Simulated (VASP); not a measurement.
## VASP inputs for TlF (strained zincblende)

INCAR

```
SIGMA = 0.02
LCHARG = .TRUE.
NSW = 0
EDIFF = 1E-7
NBANDS = 17
LREAL = .FALSE.
LELF = .TRUE.
IBRION = -1
PREC = Accurate
LWAVE = .FALSE.
ISMEAR = -1
GGA = PE
NELM = 120
ENCUT = 520
LASPH = .TRUE.
ISIF = 2
```

KPOINTS

```
KPOINTS created by Atomic Simulation Environment
0
Gamma
8 8 8
0 0 0
```

KPOINTS_OPT

```
special points
7
Reciprocal
0.0000000000 0.0000000000 0.0000000000 1
-0.5000000000 -0.5000000000 0.0000000000 1
-0.3750000000 -0.3750000000 0.2500000000 1
-0.3750000000 0.0000000000 0.3750000000 1
0.0000000000 0.0000000000 0.5000000000 1
-0.5000000000 -0.2500000000 0.2500000000 1
-0.5000000000 -0.4750000000 0.0250000000 1
```

POSCAR

```
Tl F
 1.0000000000000000
    -0.0128550110000000    3.0000381837000001    3.0000381837000001
     3.0000381837000001   -0.0128550110000000    3.0000381837000001
     3.0000381837000001    3.0000381837000001   -0.0128550110000000
 Tl  F
   1   1
Cartesian
 -0.0017190111278628 -0.0017190111278628 -0.0017190111278628
  1.4985243502278629  1.4985243502278629  1.4985243502278629
```

VASP ran with the recommended PBE PAW datasets (20 valence electrons in the cell).

Q: Predict the results.

A: gap between bands v and c 3.00 eV; least direct gap 3.00 eV; pressure 1.7 GPa.

Band v is the last that the valence electrons fill when counted band by band, and c is the next. Levels in eV from the top of v:

```
point    v−1      v     c   c+1
    Γ  -2.22  -2.22  7.65  7.65
    X  -2.70   0.00  3.00  6.77
    K  -2.60  -0.07  3.72  5.12
    L  -2.40  -0.91  3.25  7.50
    W  -2.76   0.00  4.10  5.04
```

Timing: the PBE single point behind this (2 atoms in its input) needed 20 s of wall time on one MPI rank of Intel Xeon 6975P-C. Launch command: `mpirun -np 1 vasp_std`. The host was shared with other jobs, which can slow a run.
